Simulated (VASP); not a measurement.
```yaml
crystal:
  lattice:
    - [0.00000, 3.28233, 3.28233]
    - [3.28233, 0.00000, 3.28233]
    - [3.28233, 3.28233, 0.00000]
  atoms:
    - { symbol: Sn, position: [0.99619, 0.99619, 0.00381] }
    - { symbol: Sn, position: [0.25000, 0.25000, 0.25000] }
```

Computed with r2SCAN meta-GGA, VASP's PBE PAW potentials (set 64) (plane waves; VASP 6.6.1). Settings: 480 eV cut-off, 10×10×10 Γ-centred mesh, first-order Methfessel-Paxton smearing of 0.10 eV, potentials Sn_d.

### Question
Give the force on each atom (eV/Å).

### Answer

```json
[
 {"atom": "Sn1", "Fx": "0.000", "Fy": "0.000", "Fz": "0.196"},
 {"atom": "Sn2", "Fx": "0.000", "Fy": "0.000", "Fz": "-0.196"}
]
```

### Question
Give the stress tensor in GPa (positive for a compressed cell).

### Answer

```
 0.04  -0.46   0.00
-0.46   0.04   0.00
 0.00   0.00   0.02
```
The pressure is its mean diagonal, 0.03 GPa.

The compound is Sn in the diamond structure, grey tin, stable below 13 °C. This cell was strained or had an atom moved on purpose.
